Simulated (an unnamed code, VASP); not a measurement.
# Cross-check of BP (honeycomb BP, 3 layers, AB stacking) between VASP and the unnamed code, part 2 of 2

One calculation is typed for both programs; each brings its own data sets. How far apart do they land? Of the first pair: The structure shown is the start of the unnamed-code relaxation below; VASP solves that cell, so the two are compared at the walk's first step.

VASP 6.6.1 and the unnamed code.

So far: Set-up; the unnamed code: relaxation, PBE with D3(BJ).

### Step 3. VASP: single point, PBE with D3(BJ), start cell, pair 1

Level of this step: PBE with D3(BJ); plane waves and PAW (P, B) (VASP).

The same cell, functional, mesh and smearing now go to VASP, with its own data sets.

Lines of VASP's logs that name or quote its potential files are left out.

The input, INCAR:

```
SYSTEM = BP
PREC = Accurate
ENCUT = 420
EDIFF = 1E-06
NELM = 120
ISMEAR = -1
SIGMA = 0.05
LREAL = .FALSE.
ALGO = Normal
GGA = PE
IVDW = 12
NBANDS = 18
LORBIT = 11
LWAVE = .FALSE.
LCHARG = .FALSE.
ISIF = 2
LDIPOL = .TRUE.
IDIPOL = 3
DIPOL = 0.5 0.5 0.5
LVHAR = .TRUE.
LASPH = .TRUE.
GGA_COMPAT = .FALSE.
EFERMI = MIDGAP
NELMDL = -8
KPAR = 2
```

The input, POSCAR:

```
BP
1.0
    3.2100000000      0.0000000000      0.0000000000
   -1.6050000000      2.7799420000      0.0000000000
    0.0000000000      0.0000000000     23.6000000000
P B
3 3
Direct
    0.6666666067      0.3333332134      0.3601694915
    0.0000000000      0.0000000000      0.5000000000
    0.6666666067      0.3333332134      0.6398305085
    0.3333332134      0.6666664269      0.3601694915
    0.6666666067      0.3333332134      0.5000000000
    0.3333332134      0.6666664269      0.6398305085
```

The input, KPOINTS:

```
Automatic mesh
0
Gamma
12 12 1
0 0 0
```

Potentials, in the order of the species: P and B (PBE family, release 64).

Run with:

```console
mpirun -np 2 vasp_std
```

Numbers of over 12 decimals in the logs are rounded to 6 here.

Output:

```text
[banner, memory and clock lines left out]
running    2 mpi-ranks, on    1 nodes
 distrk:  each k-point on    1 cores,    2 groups
 distr:  one band on    1 cores,    1 groups

 POSCAR found type information on POSCAR P B
 POSCAR found :  2 types and       6 ions
 LDA part: xc-table for (Slater+PW92), standard interpolation
 POSCAR, INCAR and KPOINTS ok, starting setup
 FFT: planning ... GRIDC
 FFT: planning ... GRID_SOFT
 FFT: planning ... GRID
 WAVECAR not read
 entering main loop
       N       E                     dE             d eps       ncg     rms          rms(c)
DAV:   1     0.126579447202E+03    0.12658E+03   -0.80968E+03   684   0.860E+02
DAV:   2    -0.268390003785E+02   -0.15342E+03   -0.14988E+03   986   0.184E+02
DAV:   3    -0.384516541432E+02   -0.11613E+02   -0.11549E+02   842   0.596E+01
DAV:   4    -0.387221293721E+02   -0.27048E+00   -0.27001E+00   998   0.991E+00
DAV:   5    -0.387286962808E+02   -0.65669E-02   -0.65659E-02  1034   0.148E+00
DAV:   6    -0.387288502369E+02   -0.15396E-03   -0.15395E-03  1018   0.201E-01
DAV:   7    -0.387288583149E+02   -0.80780E-05   -0.80779E-05  1048   0.388E-02
DAV:   8    -0.387288586475E+02   -0.33261E-06   -0.33267E-06   860   0.617E-03    0.125E+01
DAV:   9    -0.367345052107E+02    0.19944E+01   -0.55841E+00   746   0.975E+00    0.693E+00
DAV:  10    -0.363641577012E+02    0.37035E+00   -0.82264E-01   882   0.461E+00    0.193E+00
DAV:  11    -0.363414244632E+02    0.22733E-01   -0.10675E-01  1050   0.166E+00    0.441E-01
DAV:  12    -0.363409129246E+02    0.51154E-03   -0.27448E-03   996   0.314E-01    0.281E-01
DAV:  13    -0.363396231662E+02    0.12898E-02   -0.19519E-03   880   0.222E-01    0.604E-02
DAV:  14    -0.363391994670E+02    0.42370E-03   -0.62583E-04   894   0.115E-01    0.721E-02
[...]
DAV:  18    -0.363400750008E+02   -0.10991E-03   -0.70796E-06   850   0.145E-02    0.136E-02
DAV:  19    -0.363401140787E+02   -0.39078E-04   -0.20023E-06   796   0.827E-03    0.270E-03
DAV:  20    -0.363401280127E+02   -0.13934E-04   -0.52097E-06   762   0.771E-03    0.532E-03
DAV:  21    -0.363401416032E+02   -0.13590E-04   -0.59198E-07   614   0.456E-03    0.201E-03
DAV:  22    -0.363401693602E+02   -0.27757E-04   -0.25244E-06   700   0.565E-03    0.283E-03
DAV:  23    -0.363401740752E+02   -0.47150E-05   -0.18636E-07   566   0.270E-03    0.107E-03
DAV:  24    -0.363401846451E+02   -0.10570E-04   -0.63357E-07   652   0.246E-03    0.716E-04
DAV:  25    -0.363401854708E+02   -0.82566E-06   -0.26368E-08   540   0.840E-04
   1 F= -.37614853E+02 E0= -.37614837E+02  d E =-.318325E-04
```

OUTCAR, selected parts (step 3):

```text
ion  position               nearest neighbor table
   1  0.667  0.333  0.360-   4 1.85   4 1.85   4 1.85
   2  0.000  0.000  0.500-   5 1.85   5 1.85   5 1.85
   3  0.667  0.333  0.640-   6 1.85   6 1.85   6 1.85
   4  0.333  0.667  0.360-   1 1.85   1 1.85   1 1.85
   5  0.667  0.333  0.500-   2 1.85   2 1.85   2 1.85
   6  0.333  0.667  0.640-   3 1.85   3 1.85   3 1.85

  LATTYP: Found a hexagonal cell.
 ALAT       =     3.2100000000
 C/A-ratio  =     7.3520249221

 Subroutine GETGRP returns: Found 12 space group operations
 (whereof 12 operations were pure point group operations)

The static configuration has the point symmetry D_3h.

 Found     19 irreducible k-points:

   k-points           NKPTS =     19   k-points in BZ     NKDIM =     19   number of bands    NBANDS=     18

   dimension x,y,z NGX =    24 NGY =   24 NGZ =  160
   dimension x,y,z NGXF=    48 NGYF=   48 NGZF=  320

   ENCUT  =  420.0 eV  30.87 Ry    5.56 a.u.   5.36  5.36 39.44*2*pi/ulx,y,z

   NELECT =      24.0000    total number of electrons

 k-points in reciprocal lattice and weights: Automatic mesh
   0.00000000  0.00000000  0.00000000       0.007
   0.08333333  0.00000000  0.00000000       0.042
   0.16666667 -0.00000000  0.00000000       0.042
   0.25000000  0.00000000  0.00000000       0.042
   0.33333333 -0.00000000  0.00000000       0.042
   0.41666667  0.00000000  0.00000000       0.042
   0.50000000  0.00000000  0.00000000       0.021
   0.08333333  0.08333333  0.00000000       0.042
   0.16666667  0.08333333  0.00000000       0.083
[...]
0.33333333  0.25000000  0.00000000       0.083
   0.33333333  0.33333333  0.00000000       0.014

 dipolmoment           0.000000      0.000000      0.000000 electrons x Angstroem

 average (electrostatic) potential at core
       1 -89.5151       2 -89.2524       3 -89.5151       4 -33.5195       5 -33.4703
       6 -33.5195

 E-fermi :  -0.7028

 k-point     1 :       0.0000    0.0000    0.0000
  band No.  band energies     occupation
    ...
      8      -2.7670      2.00000
      9      -2.7490      2.00000
     10      -2.7490      2.00000
     11      -2.6024      2.00000
     12      -2.6024      2.00000
     13       2.9506      0.00000
     14       3.3566      0.00000
     15       3.5135      0.00000
     16       3.5135      0.00000
     17       3.5480      0.00000
    ...

 k-point     2 :       0.0833    0.0000    0.0000
  band No.  band energies     occupation
    ...
      8      -3.2883      2.00000
      9      -3.1202      2.00000
     10      -2.9859      2.00000
     11      -2.9544      2.00000
     12      -2.7930      2.00000
     13       3.0472      0.00000
     14       3.2728      0.00000
     15       3.2733      0.00000
     16       3.5403      0.00000
     17       3.5687      0.00000
    ...

 k-point     3 :       0.1667   -0.0000    0.0000
  band No.  band energies     occupation
    ...
      8      -4.3342      2.00000
      9      -3.4790      2.00000
     10      -3.4285      2.00000
     11      -3.3152      2.00000
     12      -3.2459      2.00000
     13       2.7221      0.00000
     14       2.8409      0.00000
     15       3.1424      0.00000
     16       3.5408      0.00000
     17       3.9017      0.00000
    ...

 Edisp (eV)   -1.27467

  Total      -1.07958    -1.07958     0.86166     0.00000     0.00000    -0.00000
  in kB      -8.21319    -8.21319     6.55531     0.00000     0.00000    -0.00000
  external pressure =       -3.29 kB  Pullay stress =        0.00 kB

  energy-cutoff  :      420.00
  volume of cell :      210.60
      direct lattice vectors                 reciprocal lattice vectors
     3.210000000  0.000000000  0.000000000     0.311526480  0.179859868  0.000000000
    -1.605000000  2.779942000  0.000000000     0.000000000  0.359719735  0.000000000
     0.000000000  0.000000000 23.600000000     0.000000000  0.000000000  0.042372881

 POSITION                                       TOTAL-FORCE (eV/Angst)
 -----------------------------------------------------------------------------------
      1.60500      0.92665      8.50000         0.000000     -0.000000      0.000748
      0.00000      0.00000     11.80000         0.000000     -0.000000      0.000000
      1.60500      0.92665     15.10000         0.000000     -0.000000     -0.000748
     -0.00000      1.85329      8.50000        -0.000000     -0.000000     -0.133837
      1.60500      0.92665     11.80000        -0.000000     -0.000000      0.000000
     -0.00000      1.85329     15.10000        -0.000000      0.000000      0.133837
 -----------------------------------------------------------------------------------
    total drift:                               -0.000000      0.000217      0.000000

  FREE ENERGIE OF THE ION-ELECTRON SYSTEM (eV)
  ---------------------------------------------------
  free  energy   TOTEN  =       -37.6148532086 eV

  energy  without entropy=      -37.6148213761  energy(sigma->0) =      -37.61483729

 vacuum level on the upper side and lower side of the slab         4.089         4.089

 total charge
# of ion       s       p       d       tot
------------------------------------------
    1        0.994   1.614   0.000   2.608
    2        0.990   1.634   0.000   2.623
    3        0.994   1.614   0.000   2.608
    4        0.699   1.252   0.000   1.952
    5        0.703   1.241   0.000   1.944
    6        0.699   1.252   0.000   1.952
--------------------------------------------------
tot          5.078   8.608   0.000  13.687

[... 3 further parts left out ...]
```

### Step 4. Differences

Forces (eV/Å; atoms numbered as in POSCAR):

| atom | unnamed code x, y, z | VASP x, y, z |
| --- | --- | --- |
| P1 | 0.000, 0.000, 0.001 | 0.000, 0.000, 0.001 |
| P2 | 0.000, 0.000, 0.000 | 0.000, 0.000, 0.000 |
| P3 | 0.000, 0.000, -0.001 | 0.000, 0.000, -0.001 |
| B4 | 0.000, 0.000, -0.135 | 0.000, 0.000, -0.134 |
| B5 | 0.000, 0.000, 0.000 | 0.000, 0.000, 0.000 |
| B6 | 0.000, 0.000, 0.135 | 0.000, 0.000, 0.134 |

The forces differ by 0.3 meV/Å r.m.s., which is 0.7 % of the r.m.s. force of 0.045 eV/Å (both taken over all components). Where the cell holds vacuum, a pressure given here is an average over it and none of the material.

### Step 5. The unnamed code: relaxation, PBE with D3(BJ)

This run makes the geometry at which the two programs are then compared.

The structure compared here is the end of the unnamed-code relaxation.

This is the run of step 2 again, met here at its other cell.

### Step 6. VASP: single point, PBE with D3(BJ), cell relaxed in part, pair 2

The same cell, functional, mesh and smearing now go to VASP, with its own data sets.

INCAR: that of step 3 with these lines changed.

```diff
@@ -2,3 +2,3 @@
 PREC = Accurate
-ENCUT = 420
+ENCUT = 500
 EDIFF = 1E-06
```

The input, POSCAR:

```
BP
1.0
    3.2015254991      0.0000000000      0.0000000000
   -1.6007627495      2.7726024130      0.0000000000
    0.0000000000      0.0000000000     23.6000000000
P B
3 3
Direct
    0.6666666667      0.3333333333      0.3519185033
    0.0000000000      0.0000000000      0.5000160223
    0.6666666667      0.3333333333      0.6480656170
    0.3333333333      0.6666666667      0.3509506961
    0.6666666667      0.3333333333      0.5000160808
    0.3333333333      0.6666666667      0.6490330806
```

KPOINTS is that of step 3.

Run with:

```console
mpirun -np 2 vasp_std
```

Output:

```text
[... set-up lines as in an earlier step ...]
 entering main loop
       N       E                     dE             d eps       ncg     rms          rms(c)
DAV:   1     0.137155689599E+03    0.13716E+03   -0.87885E+03   684   0.988E+02
DAV:   2    -0.259888900088E+02   -0.16314E+03   -0.15836E+03   988   0.189E+02
DAV:   3    -0.386299631546E+02   -0.12641E+02   -0.12571E+02   806   0.625E+01
DAV:   4    -0.389174899993E+02   -0.28753E+00   -0.28713E+00  1028   0.104E+01
[...]
DAV:  23    -0.364299060795E+02   -0.34877E-05   -0.10167E-07   542   0.202E-03    0.598E-04
DAV:  24    -0.364299129337E+02   -0.68543E-05   -0.40014E-07   612   0.214E-03    0.785E-04
DAV:  25    -0.364299131682E+02   -0.23446E-06   -0.16554E-08   536   0.653E-04
   1 F= -.37645787E+02 E0= -.37645778E+02  d E =-.178499E-04
```

From OUTCAR (step 6):

```text
 Edisp (eV)   -1.21587

  Total      -0.21720    -0.21720    -0.00169    -0.00000    -0.00000     0.00000
  in kB      -1.66119    -1.66119    -0.01295    -0.00000    -0.00000     0.00000
  external pressure =       -1.11 kB  Pullay stress =        0.00 kB

 POSITION                                       TOTAL-FORCE (eV/Angst)
 -----------------------------------------------------------------------------------
      1.60076      0.92420      8.30528        -0.000000     -0.000000     -0.004975
      0.00000      0.00000     11.80038        -0.000000      0.000000     -0.000482
      1.60076      0.92420     15.29435         0.000000      0.000000      0.005165
     -0.00000      1.84840      8.28244         0.000000     -0.000000      0.001068
      1.60076      0.92420     11.80038         0.000000     -0.000000     -0.000056
     -0.00000      1.84840     15.31718        -0.000000     -0.000000     -0.000719
 -----------------------------------------------------------------------------------
    total drift:                               -0.000000      0.000000     -0.000001

  FREE ENERGIE OF THE ION-ELECTRON SYSTEM (eV)
  ---------------------------------------------------
  free  energy   TOTEN  =       -37.6457865777 eV

  energy  without entropy=      -37.6457687278  energy(sigma->0) =      -37.64577765

[... 1 part as in an earlier step ...]

[... 2 further parts left out ...]
[key lines of the parts left out:]
E-fermi :  -0.6410
```

### Step 7. Differences

What differs besides the data sets and the points named for the pairs above, as far as they apply: the cutoff is 420 eV in the unnamed code and 500 eV in VASP; the unnamed code's pressure holds a Pulay correction, VASP's none. Total energies have different zeros and are not compared.

Compared:

| quantity | unnamed code | VASP | difference |
| --- | --- | --- | --- |
| pressure (GPa) | -0.03 | -0.11 | +0.09 |
| gap on the k mesh (eV) | 0.795 | 0.805 | -0.010 |

A gap on the mesh is an upper bound, since the band edges may lie between its points. Where the cell holds vacuum, a pressure given here is an average over it and none of the material.

### Step 8. Outcome

```yaml
r_m_s_force_difference_single_point_pbe_with_d3_bj_start_cell_pair_1: 0.3 meV/Å
difference_in_gap_on_the_k_mesh_single_point_pbe_with_d3_bj_cell_relaxed_in_part_pair_2: -0.0096 eV
```

What this shows: The difference in gap on the k mesh is -0.0096 eV (single point, PBE with D3(BJ), cell relaxed in part, pair 2), within the 0.08 eV picked in this series as the mark of a large difference. How closely two codes agree says nothing of how well the functional describes the real material.

[Lines on the potential files, build, host, timing and source positions are cut from VASP's logs without a mark.]

[Logs are printed without paths, hosts, clocks, repeated set-up lines and the standing remarks that a program may print on its own settings, such as how far it seeks lower states.]

[Hosts, paths, dates, database ids (printed as entryN), source tags and the programs' standing remarks are cut or masked in the printed files.]

[VASP runs that did not converge can be left out without a line of their own.]
